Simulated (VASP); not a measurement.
VASP runs on Lu (space group P6_3/mmc) share one base input (PBE GGA, plane waves, VASP's PBE PAW potentials (set 64)) and change the settings named in each case.

**POSCAR**
```
Lu
1
    3.5764500000     0.0000000000     0.0000000000
   -1.7882250000     3.0972970000     0.0000000000
    0.0000000000     0.0000000000     5.5364850000
Lu
2
Direct
  0.3333330000   0.6666670000   0.2500000000
  0.6666670000   0.3333330000   0.7500000000
```

### KPOINTS
```
Automatic mesh
0
Gamma
14 14 8
0.5 0.5 0.5
```

**INCAR**
```
SYSTEM = Lu
PREC = Accurate
ENCUT = 300
EDIFF = 1E-6
NELM = 100
ALGO = Normal
LREAL = .FALSE.
LASPH = .TRUE.
ISMEAR = 0
SIGMA = 0.05
GGA = PE
LMAXMIX = 6
LWAVE = .FALSE.
LCHARG = .FALSE.
ISIF = 2
```

POTCAR, in this order: Lu_3 (PBE.64 set). Program: vasp_std.

Question: The input is changed, and against the base run the energy per atom (σ→0) increases by 0.178 eV/atom; the pressure goes up by 2.65 GPa. Which change was made?
A. EDIFF = 1E-04, ENCUT = 210, KPOINTS 8×8×8 Γ-centred mesh shifted by (0.5, 0.5, 0.5)
B. ENCUT = 150, KPOINTS 2×2×2 Γ-centred mesh shifted by (0.5, 0.5, 0.5)
C. EDIFF = 1E-09, ENCUT = 420, KPOINTS 19×19×11 Γ-centred mesh shifted by (0.5, 0.5, 0.5)
D. ENCUT = 240, KPOINTS 2×2×2 Γ-centred mesh shifted by (0.5, 0.5, 0.5)

Answer: D, ENCUT = 240, KPOINTS 2×2×2 Γ-centred mesh shifted by (0.5, 0.5, 0.5)

The energy rises mainly because the 2×2×2 mesh is far too coarse for this metal, not because of the lower cut-off. A Pulay error from too low a cut-off would pull the pressure down, not up.

The structure comes from a computed database's Lu entry; how it stands against other phases isn't given here. The cell was not relaxed at this level, and it may have been scaled.
